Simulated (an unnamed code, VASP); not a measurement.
# Cross-check of Te2Pd between VASP and the unnamed code, part 2 of 2

Aim: how closely do two programs agree when they are given the same cell, functional and k mesh? The cell is taken from a series of runs on this material, whose earlier steps may have relaxed, scaled, displaced or heated it; both programs get it as it stands.

VASP 6.6.1 and the unnamed code.

So far: The starting structure; VASP: zone-centre phonons, LDA.

## (3) the unnamed code: zone-centre phonons, LDA

Level of this step: the unnamed code beside VASP: Kohn-Sham DFT, plane waves, LDA (unnamed code).

The unnamed code runs on its PAW soft_1 files.

The same cell, functional (in two slightly different forms), mesh and smearing now go to the unnamed code, which takes its cutoff from its data sets.

Input file input.yaml:

```yaml
crystal:
  lattice:
    - [3.7878830282, 0.0, 0.0]
    - [-1.8939415141, 3.2479236921, 0.0]
    - [0.0, 0.0, 31.0]
  atoms:
    - { symbol: Pd, position: [0.3321278044, 0.6642556087, 0.3225806452] }
    - { symbol: Te, position: [0.6672694311, 0.3345388623, 0.3722397482] }
    - { symbol: Te, position: [0.6672694311, 0.3345388623, 0.2729215421] }
  periodic: [true, true, false]
kpoints:
  mp_grid: { grid: [15, 15, 1] }
hamiltonian:
  xc: lda
  pseudopotentials: { kind: paw, paw: { folder: soft_1 }, xc_functional: pbe }
scf:
  occupations: { method: methfessel_paxton, width: 0.2 }
output:
  eigenvalues: true
phonons:
  method: dfpt
```

Command:

```console
dft run input.yaml --threads 4 --pin off --max-ram 16384MiB --backend cpu --events-out ev --progress --plain --runs-dir out
```

Numbers of over 12 decimals in the logs are rounded to 6 here.

The log of the run:

```text
Warning: crystal.symmetry: narrowed to the stabiliser of the run's FFT grids — unitary ops 4 → 2. A phonons.method: dfpt run fills in the rows of the dynamical matrix that it does not solve by its symmetry operations, which is exact only for operations that map its FFT grids onto themselves: filled in by any other, the frequencies could depend on the order in which like atoms are typed, or, by more than the grids' own error, on where the crystal sits among the grids' points. Excluded: 2 operations. The run can therefore solve more perturbations, solve them on more k-points, or both, and cost more. [rest of the remark cut]
Engine: dft, aarch64-unknown-linux-gnu
Pseudopotentials: kind: paw
Pseudopotential: Pd, paw, valence charge 18, recommended cutoff 420 eV (normal), soft_1/Pd.paw
Pseudopotential: Te, paw, valence charge 16, recommended cutoff 420 eV (normal), soft_1/Te.paw
Functional definition: SPW92
  exchange = slater_x
  correlation = pw_c
Crystal: 3 atoms, lattice volume = 381.385 Å³
Basis set: ecut = 420 eV, 7487 PW (Γ), exchange–correlation on 54×54×432 points (8 copies of the dense FFT grid, shifted against one another)
Bands: 30, of which v1, the nominal top of the filled ones, is band 25 counted from 1 (24 counted from 0)
Symmetry: 4 space group operations
k-points: 64 of 225 (irreducible under 2 space group operations, time reversal used)
Non-local potential: Pd, projectors of the file, l = 0: 2, l = 1: 2, l = 2: 2, l = 3: 1
Non-local potential: Te, projectors of the file, l = 0: 2, l = 1: 2, l = 2: 2, l = 3: 1
PAW form: soft (Blöchl's): semilocal exchange-correlation on the pseudo side does not see the compensation charge
PAW frozen core: Pd, regenerated for the run's functional, and the local potential with it (the file was generated under x = pbe(κ = 0.804, μ = 0.219515), c = pbe(β = 0.066725))
PAW frozen core: Te, regenerated for the run's functional, and the local potential with it (the file was generated under x = pbe(κ = 0.804, μ = 0.219515), c = pbe(β = 0.066725))
PAW one-centre angular grid: Pd, 590 points (default); XC on 64 Gauss nodes
PAW one-centre angular grid: Te, 590 points (default); XC on 64 Gauss nodes
Initial density: superposition of atomic densities (neutral atoms: chi_scale 0, normalization atom)
Initial wavefunctions: pseudopotential atomic-orbital guess
Functional: x = slater, c = lda
SCF iter   1: F=—  HF=-20502.257096 eV  |F-HF|=—  |Δ(HF+E_count)|=         —  Δρ=6.14e-2  dr2=2.22e1  ethr=3.10e-3  ⟨swp⟩=16.6  Hψ=14368  notcnv=0
preconditioner: auto → LDOS  [metal: Δε(μ)=0.013 eV  Ē_g=7.858 eV  σ=0.200 eV  W_gap=0.05  n_scr=32 (ndim 8)  ℏωp=8.9 eV  f_vac=0.765  D(μ)=2.71/eV (n_scr^D=10)  β→1.0]
SCF iter   2: F=—  HF=-20499.850460 eV  |F-HF|=—  |Δ(HF+E_count)|=    2.41e0  S|Δr|=    0.00e0  Δρ=1.72e-2  dr2=1.94e0  ethr=3.10e-3  ⟨swp⟩=4.0  Hψ=5409  notcnv=0  defer=2
SCF iter   3: F=—  HF=-20499.595868 eV  |F-HF|=—  |Δ(HF+E_count)|=   2.55e-1  S|Δr|=    0.00e0  Δρ=1.76e-2  dr2=1.20e0  ethr=3.10e-3  ⟨swp⟩=4.3  Hψ=5535  notcnv=0  defer=5
SCF iter   4: F=—  HF=-20499.280365 eV  |F-HF|=—  |Δ(HF+E_count)|=   3.16e-1  S|Δr|=    0.00e0  Δρ=2.42e-3  dr2=6.70e-2  ethr=2.41e-3  ⟨swp⟩=3.7  Hψ=4848  notcnv=0  defer=5
SCF iter   5: F=—  HF=-20499.273423 eV  |F-HF|=—  |Δ(HF+E_count)|=   6.94e-3  S|Δr|=    0.00e0  Δρ=6.35e-4  dr2=3.46e-3  ethr=1.34e-4  ⟨swp⟩=3.0  Hψ=4147  notcnv=0  defer=5
SCF iter   6: F=—  HF=-20499.274818 eV  |F-HF|=—  |Δ(HF+E_count)|=   1.40e-3  S|Δr|=    0.00e0  Δρ=1.70e-4  dr2=2.83e-4  ethr=6.92e-6  ⟨swp⟩=3.0  Hψ=3342  notcnv=0  defer=5
SCF iter   7: F=—  HF=-20499.274842 eV  |F-HF|=—  |Δ(HF+E_count)|=   2.36e-5  S|Δr|=    0.00e0  Δρ=5.10e-5  dr2=2.20e-5  ethr=5.66e-7  ⟨swp⟩=3.2  Hψ=3629  notcnv=0  defer=5
SCF iter   8: F=—  HF=-20499.274844 eV  |F-HF|=—  |Δ(HF+E_count)|=   2.10e-6  S|Δr|=    0.00e0  Δρ=1.68e-5  dr2=2.20e-6  ethr=4.40e-8  ⟨swp⟩=3.3  Hψ=3674  notcnv=0  defer=5
SCF iter   9: F=—  HF=-20499.274922 eV  |F-HF|=—  |Δ(HF+E_count)|=   7.84e-5  S|Δr|=    0.00e0  Δρ=6.57e-6  dr2=2.68e-7  ethr=4.41e-9  ⟨swp⟩=3.3  Hψ=3647  notcnv=0  defer=5
SCF iter  10: F=—  HF=-20499.274922 eV  |F-HF|=—  |Δ(HF+E_count)|=   3.55e-8  S|Δr|=    0.00e0  Δρ=3.33e-6  dr2=5.60e-8  ethr=5.35e-10  ⟨swp⟩=3.3  Hψ=4254  notcnv=0  defer=5
SCF iter  11: F=—  HF=-20499.274922 eV  |F-HF|=—  |Δ(HF+E_count)|=   2.75e-8  S|Δr|=    0.00e0  Δρ=6.02e-7  dr2=1.51e-9  ethr=1.12e-10  ⟨swp⟩=3.5  Hψ=4210  notcnv=0  defer=5
SCF iter  12: F=—  HF=-20499.274922 eV  |F-HF|=—  |Δ(HF+E_count)|=   1.24e-8  S|Δr|=    0.00e0  Δρ=1.95e-7  dr2=1.58e-10  ethr=3.01e-12  ⟨swp⟩=3.5  Hψ=4366  notcnv=0  defer=5
SCF iter  13: F=—  HF=-20499.274922 eV  |F-HF|=—  |Δ(HF+E_count)|=   1.03e-9  S|Δr|=    0.00e0  Δρ=6.65e-8  dr2=2.03e-11  ethr=1.00e-12  ⟨swp⟩=3.2  Hψ=3796  notcnv=0  defer=5
SCF iter  14: F=-20499.274922 eV  HF=-20499.274922 eV  |F-HF|=5.09e-11  |Δ(HF+E_count)|=  1.31e-10  S|Δr|=    0.00e0  Δρ=1.18e-8  dr2=4.62e-13  ethr=1.00e-12  ⟨swp⟩=17.3  Hψ=14997  notcnv=0
SCF 1 converged in 14 iterations: F = -20499.274922 eV  dr2 = 4.62e-13
  greatest PAW one-centre occupation: 0.999 electrons in one spin orbital (limit 2), on the Te atom at site 2 (counted from 0), in its partial waves of l = 2
DFPT response loops at Γ: preconditioner auto → none (partly filled bands, converged f_vac=0.767); β = 0.50; Broyden in place of MSR1
SCF converged after 14 iterations
Stability not checked: this state was not tested for a lower state beside it, because cold or Methfessel-Paxton smearing, or corrected tetrahedra, fill the levels in a way that the test cannot read (fill_not_monotonic; see scf.lower_state_search)
Free energy (F): -20499.274922 eV
Harris-Foulkes:  -20499.274922 eV  (|F-HF|=5.09e-11)
Internal energy: -20499.266859 eV  (E = F + TS)
E sigma→0 (E₀):  -20499.272906 eV
Entropy (-TS):   -0.008064 eV (-2.688 meV/atom)
Fermi energy:    -4.490592 eV
Step filling:    the computed levels leave a gap of 0.0151 eV = 0.1 smearing widths at the electron count; against every level under it full and every level over it empty, smearing changes F+E_penalty+E_count by -5.257 meV and its σ→0 estimate by -3.241 meV
--- Per-component energies (eV) ---
  E_band       = -1556.470587
  E_kinetic    = 796.978864
  E_local      = -119974.464653  (includes V_loc(G=0)·N_el)
  E_nonlocal   = 518.044577
  E_hartree    = 59353.398629
  E_xc         = -382.540403
  E_vxc        = -381.074490  (∫ρ·V_xc dr)
  E_paw        = -12719.124116  (= ΣΔE_a)
  E_vpaw       = -1222.752524  (= ΣTr[D̂ρ^β])
  E_aug_tail   = 0.000338  (compensation charges beyond the density's cutoff)
  E_ewald      = 51906.401887
  E_core_change = 2.038019  (= ΣΔE_core)
  E_smearing   = -0.008064  (= −TS)
  E_closure    = -0.000000  (closes the sum)
  Σ components = -20499.274922   (vs F -20499.274922, Δ=0.00e0)
--- Band table (eV; the first three rows and the last of 64) ---
  k-point 0: bands = [... 21 lower, -7.1066, -5.7250, -3.4053, -3.3174, -3.1996, -3.1764, -0.9864 (-0.9867°), -0.3650, ... 1 higher]
  k-point 1: bands = [... 21 lower, -7.1279, -5.6548, -3.6888, -3.5424, -3.4682, -3.1996, -0.8280 (-0.8285°), -0.2964, ... 1 higher]
  k-point 2: bands = [... 21 lower, -7.2032, -5.4909, -4.4391, -4.1017, -3.8995, -3.2000, -0.5897 (-0.5903°), -0.1071, ... 1 higher]
  k-point 63: bands = [... 21 lower, -7.9016, -6.8914, -6.8692, -5.9285, -4.4069, -3.3250, -0.5343, 1.1568, ... 1 higher]
  ° read free of the cell's end (the report's vacuum.weakly_bound_levels)
--- Phonons (Γ-DFPT): 9 representative perturbations + reference, on 64 of 225 k-points (Σ response iterations 42) ---
  ASR residual: 4.660e-5 → 0.000e0 eV/Å²; symmetrization residual: 3.160e-5 eV/Å²
  The last average, over the group as it would stand without the narrowing to the FFT grids, took up to 7.654e-6 eV/Å² of the zone centre's force constants
  ASR residual per site (eV/Å²): 4.66e-5 3.25e-5 3.72e-5
  Γ frequencies (cm⁻¹): 0.00 0.00 0.00 97.35 97.63 148.25 156.34 156.87 156.94
  non-analytic LO–TO correction: not included (Born effective charges unavailable; polar crystals: no LO–TO splitting at Γ)
```

Run time: 4.7 min. Hardware: 4 threads of Arm Neoverse V1, shared host; peak memory 2.3 GiB.

## (4) Comparison

Known differences besides the potentials themselves: the unnamed code cuts the interaction across the vacuum, VASP repeats the sheet without a dipole correction; the data sets hold 50 valence electrons in the unnamed code (on its PAW soft_1 files) and 22 in VASP; the cutoff is 420 eV in the unnamed code and 500 eV in VASP; VASP's log shows a relativistic correction to its local exchange, the unnamed code's none. Total energies have different zeros and are not compared.

Both answers:

```csv
quantity,unnamed code,VASP,difference
optical mode 1 (cm⁻¹),97.3,97.6,-0.21 %
optical mode 2 (cm⁻¹),97.6,97.9,-0.23 %
optical mode 3 (cm⁻¹),148.2,149.5,-0.81 %
optical mode 4 (cm⁻¹),156.3,156.7,-0.25 %
optical mode 5 (cm⁻¹),156.9,157.3,-0.24 %
optical mode 6 (cm⁻¹),156.9,157.5,-0.35 %
```

Modes are paired by rising frequency, not by their patterns, so a pair may set unlike modes beside each other; they are those without the splitting of longitudinal modes. Where the cell holds vacuum, a pressure given here is an average over it and none of the material.

## (5) Results

| Item | Value |
| --- | --- |
| r.m.s. difference of the optical zone-centre modes, each program's sorted by frequency (zone-centre phonons, LDA) | 0.60 cm⁻¹ |
| difference in optical mode 3 (zone-centre phonons, LDA) | -0.8 % |

**Reading.** The r.m.s. difference of the optical zone-centre modes, each program's sorted by frequency is 0.60 cm⁻¹ (zone-centre phonons, LDA). The data sets hold unlike numbers of valence electrons (50 in the unnamed code and 22 in VASP), so part of the differences may come from the potentials. Among the rows given in per cent, the largest difference of the zone-centre phonons, LDA pair is in optical mode 3, -0.8 %. Such differences can come from data sets, numerical settings and the points named under the comparisons, not from the functional's error against experiment.

[Lines on the potential files, build, host, timing and source positions are cut from VASP's logs without a mark.]

[Logs are printed without paths, hosts, clocks, repeated set-up lines and the standing remarks that a program may print on its own settings, such as how far it seeks lower states.]

[Hosts, paths, dates, database ids (printed as entryN), source tags and the programs' standing remarks are cut or masked in the printed files.]

[VASP runs that did not converge can be left out without a line of their own.]
